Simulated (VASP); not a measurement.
The input files of a VASP run:

POSCAR:
```
Cs
1
   -3.0500000000     3.0500000000     3.0500000000
    3.0500000000    -3.0500000000     3.0500000000
    3.0500000000     3.0500000000    -3.0500000000
Cs
1
Direct
  0.0000000000   0.0000000000   0.0000000000
```

KPOINTS:
```
Automatic mesh
0
Gamma
7 7 7
0 0 0
```

**INCAR**
```
SYSTEM = Cs
PREC = Accurate
ENCUT = 400
EDIFF = 1E-6
NELM = 100
ALGO = Normal
LREAL = .FALSE.
LASPH = .TRUE.
ISMEAR = 1
SIGMA = 0.1
GGA = PE
LMAXMIX = 4
LWAVE = .FALSE.
LCHARG = .FALSE.
ISIF = 2
IBRION = 0
NSW = 3
TEBEG = 300
```

POTCAR, in this order: Cs_sv (PBE.64 set). Program: vasp_std.

What VASP printed:

standard output:
```
 POSCAR found type information on POSCAR Cs
 POSCAR found :  1 types and       1 ions
 Reading from existing POTCAR

 -----------------------------------------------------------------------------
|                                                                             |
|     EEEEEEE  RRRRRR   RRRRRR   OOOOOOO  RRRRRR      ###     ###     ###     |
|     E        R     R  R     R  O     O  R     R     ###     ###     ###     |
|     E        R     R  R     R  O     O  R     R     ###     ###     ###     |
|     EEEEE    RRRRRR   RRRRRR   O     O  RRRRRR       #       #       #      |
|     E        R   R    R   R    O     O  R   R                               |
|     E        R    R   R    R   O     O  R    R      ###     ###     ###     |
|     EEEEEEE  R     R  R     R  OOOOOOO  R     R     ###     ###     ###     |
|                                                                             |
|     Fatal error! IBRION=0, but no entry for POTIM on file INCAR. MUST       |
|     be specified!                                                           |
|                                                                             |
|       ---->  I REFUSE TO CONTINUE WITH THIS SICK JOB ... BYE!!! <----       |
|                                                                             |
 -----------------------------------------------------------------------------
```

Q: From input and log, find the fault in this run and mend it.

A: The cause: molecular dynamics (IBRION = 0) was asked for without POTIM. VASP stops with an error: Fatal error! IBRION=0, but no entry for POTIM on file INCAR. MUST be specified! ----> I REFUSE TO CONTINUE WITH THIS SICK JOB ... BYE!!! <---- To mend it, set POTIM to the time step in fs (1 to 2 fs suits most solids). That lifts the stop, but useful dynamics also needs a supercell: the single atom of this cell moves together with all its periodic images, so no vibrations are sampled. The plain static run on this cell (PBE GGA, plane waves, VASP's PBE PAW potentials (set 64)) converges, and its OSZICAR ends with
```
   1 F= -.85161794E+00 E0= -.85107040E+00  d E =-.164263E-02
```

The compound is Cs in the bcc structure. The cell was not relaxed at this level.
